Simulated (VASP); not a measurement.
Method: PBE GGA with D4 dispersion, VASP's PBE PAW potentials (set 64) (plane waves; VASP).

A VASP calculation is set up with these files.

INCAR:
```
GGA=PE   # PBE
NELM=100
LCHARG=.FALSE.
ISMEAR=0
ALGO=Normal
EDIFFG=-0.01   # ionic stop
ENCUT=520   # plane-wave cut-off (eV)
LMAXMIX=4   # l cut-off of mixed one-centre charges
LASPH=.TRUE.
LREAL=.FALSE.
NSW=30   # most ionic steps
IVDW=13   # D4
IBRION=2
LWAVE=.FALSE.
EDIFF=1E-7
ISIF=4   # ions and shape, fixed volume
SIGMA=0.05   # width (eV)
SYSTEM=SnS2
PREC=Accurate
```

### POSCAR
```
SnS2
1
    1.8525315308    -3.2086790173    -0.0000000000
    1.8525315308     3.2086790173     0.0000000000
    0.0000000000    -0.0000000000     5.8504067530
Sn S
1 2
Direct
  0.0000000000   0.0000000000   0.0000000000
  0.3333330000   0.6666670000   0.2548070585
  0.6666670000   0.3333330000   0.7451929415
```

KPOINTS:
```
Automatic
0
gamma
 7 7 4
```

POTCAR, in this order: Sn_d S (PBE.64 set). Program: vasp_std.

Output of the run:

**OSZICAR**
```
       N       E                     dE             d eps       ncg     rms          rms(c)
DAV:   1     0.201212872611E+03    0.20121E+03   -0.12848E+04   961   0.178E+03
DAV:   2     0.853114791586E+01   -0.19268E+03   -0.18965E+03  1016   0.406E+02
DAV:   3    -0.129475242694E+02   -0.21479E+02   -0.20829E+02  1225   0.126E+02
DAV:   4    -0.136455800870E+02   -0.69806E+00   -0.69701E+00  1178   0.235E+01
DAV:   5    -0.136645103805E+02   -0.18930E-01   -0.18926E-01  1468   0.389E+00    0.824E+00
DAV:   6    -0.131856812079E+02    0.47883E+00   -0.12442E+00  1447   0.123E+01    0.604E+00
DAV:   7    -0.131656726316E+02    0.20009E-01   -0.26724E-01  1223   0.353E+00    0.206E+00
DAV:   8    -0.131658181934E+02   -0.14556E-03   -0.24326E-02  1278   0.161E+00    0.633E-01
DAV:   9    -0.131663016838E+02   -0.48349E-03   -0.24697E-03  1234   0.413E-01    0.141E-01
DAV:  10    -0.131663045546E+02   -0.28708E-05   -0.31531E-04  1380   0.143E-01    0.737E-02
DAV:  11    -0.131663646775E+02   -0.60123E-04   -0.92916E-05  1166   0.631E-02    0.256E-02
DAV:  12    -0.131663639276E+02    0.74993E-06   -0.39573E-06  1366   0.149E-02    0.167E-02
DAV:  13    -0.131663659967E+02   -0.20691E-05   -0.44086E-06  1151   0.155E-02    0.488E-03
DAV:  14    -0.131663659839E+02    0.12825E-07   -0.11729E-07  1036   0.245E-03
   1 F= -.14210773E+02 E0= -.14210773E+02  d E =-.142108E+02
       N       E                     dE             d eps       ncg     rms          rms(c)
DAV:   1    -0.131701405920E+02   -0.37746E-02   -0.35346E-01   954   0.299E+00    0.280E-01
DAV:   2    -0.131715463330E+02   -0.14057E-02   -0.18493E-02  1216   0.106E+00    0.955E-02
DAV:   3    -0.131714156982E+02    0.13063E-03   -0.39692E-04  1248   0.186E-01    0.657E-02
DAV:   4    -0.131713732567E+02    0.42442E-04   -0.19828E-04  1236   0.127E-01    0.249E-02
DAV:   5    -0.131713731099E+02    0.14678E-06   -0.30252E-05  1295   0.491E-02    0.153E-02
DAV:   6    -0.131713733902E+02   -0.28036E-06   -0.19851E-06  1430   0.159E-02    0.797E-03
DAV:   7    -0.131713733105E+02    0.79739E-07   -0.79444E-07  1083   0.839E-03
   2 F= -.14215519E+02 E0= -.14215519E+02  d E =-.474583E-02
       N       E                     dE             d eps       ncg     rms          rms(c)
DAV:   1    -0.131721080014E+02   -0.73461E-03   -0.57455E-01   952   0.382E+00    0.363E-01
DAV:   2    -0.131744066770E+02   -0.22987E-02   -0.30236E-02  1218   0.135E+00    0.122E-01
DAV:   3    -0.131741859999E+02    0.22068E-03   -0.62843E-04  1231   0.233E-01    0.841E-02
DAV:   4    -0.131741165039E+02    0.69496E-04   -0.33548E-04  1257   0.164E-01    0.315E-02
DAV:   5    -0.131741162194E+02    0.28446E-06   -0.50362E-05  1248   0.630E-02    0.196E-02
DAV:   6    -0.131741165816E+02   -0.36215E-06   -0.34964E-06  1403   0.206E-02    0.103E-02
DAV:   7    -0.131741164458E+02    0.13577E-06   -0.12430E-06  1095   0.106E-02    0.489E-03
DAV:   8    -0.131741164852E+02   -0.39404E-07   -0.24929E-07   999   0.382E-03
   3 F= -.14217932E+02 E0= -.14217932E+02  d E =-.715937E-02
       N       E                     dE             d eps       ncg     rms          rms(c)
DAV:   1    -0.131831158901E+02   -0.89994E-02   -0.38356E-01   957   0.445E+00    0.571E-01
DAV:   2    -0.131786289694E+02    0.44869E-02   -0.25095E-02  1154   0.173E+00    0.293E-01
DAV:   3    -0.131766202694E+02    0.20087E-02   -0.36726E-03  1192   0.625E-01    0.157E-01
DAV:   4    -0.131762684465E+02    0.35182E-03   -0.77611E-04  1326   0.353E-01    0.434E-02
DAV:   5    -0.131762568644E+02    0.11582E-04   -0.15182E-04  1423   0.121E-01    0.191E-02
DAV:   6    -0.131762580516E+02   -0.11872E-05   -0.22480E-05  1149   0.465E-02    0.650E-03
DAV:   7    -0.131762582975E+02   -0.24591E-06   -0.20025E-06  1085   0.166E-02    0.369E-03
DAV:   8    -0.131762583057E+02   -0.82264E-08   -0.13787E-07   876   0.495E-03
   4 F= -.14219940E+02 E0= -.14219940E+02  d E =-.200779E-02
       N       E                     dE             d eps       ncg     rms          rms(c)
DAV:   1    -0.131813087086E+02   -0.50504E-02   -0.24259E-01   958   0.354E+00    0.454E-01
DAV:   2    -0.131784407295E+02    0.28680E-02   -0.15903E-02  1155   0.142E+00    0.233E-01
DAV:   3    -0.131771687662E+02    0.12720E-02   -0.23468E-03  1199   0.510E-01    0.125E-01
DAV:   4    -0.131769472203E+02    0.22155E-03   -0.49951E-04  1357   0.279E-01    0.350E-02
DAV:   5    -0.131769395419E+02    0.76784E-05   -0.95003E-05  1434   0.958E-02    0.153E-02
DAV:   6    -0.131769402966E+02   -0.75474E-06   -0.14770E-05  1138   0.369E-02    0.514E-03
DAV:   7    -0.131769404316E+02   -0.13498E-06   -0.13245E-06  1093   0.132E-02    0.299E-03
DAV:   8    -0.131769404292E+02    0.23542E-08   -0.86792E-08   722   0.388E-03
   5 F= -.14220542E+02 E0= -.14220542E+02  d E =-.260992E-02
```

File OUTCAR:
```
------------------------ aborting loop because EDIFF is reached ----------------------------------------
  Edisp (eV):   -1.04360
  FORCE on cell =-STRESS in cart. coord.  units (eV):
  Direction    XX          YY          ZZ          XY          YZ          ZX
  --------------------------------------------------------------------------------------
  Total      -0.34208    -0.34208    -0.32365    -0.00000     0.00000    -0.00000
  in kB      -7.88006    -7.88006    -7.45554    -0.00000     0.00000    -0.00000
  external pressure =       -7.74 kB  Pullay stress =        0.00 kB
  volume of cell :       69.55
      direct lattice vectors                 reciprocal lattice vectors
     1.839248561 -3.185672197  0.000000000     0.271850152 -0.156952746 -0.000000000
     1.839248561  3.185672197  0.000000000     0.271850152  0.156952746 -0.000000000
     0.000000000  0.000000000  5.935214709    -0.000000000  0.000000000  0.168485901
  FREE ENERGIE OF THE ION-ELECTRON SYSTEM (eV)
  ---------------------------------------------------
  free  energy   TOTEN  =       -14.2205422827 eV

  energy  without entropy=      -14.2205422827  energy(sigma->0) =      -14.22054228

 reached required accuracy - stopping structural energy minimisation
```
(Selected blocks of OUTCAR.)

**CONTCAR**
```
SnS2
   1.00000000000000
     1.8392485609308291   -3.1856721974315207    0.0000000000000000
     1.8392485609308291    3.1856721974315207    0.0000000000000000
     0.0000000000000000    0.0000000000000000    5.9352147090419569
  Sn              S
     1     2
Direct
     0.0000000000000000    0.0000000000000000    0.0000000000000000
     0.3333330000000032    0.6666669999999968    0.2491008375360936
     0.6666669999999968    0.3333330000000032    0.7508991624639065
```

The compound is SnS2 in the 1T layered structure. This cell is one point of a volume scan, at 1.03 of the reference volume. Symmetry was kept, so distortions that lower it aren't found.
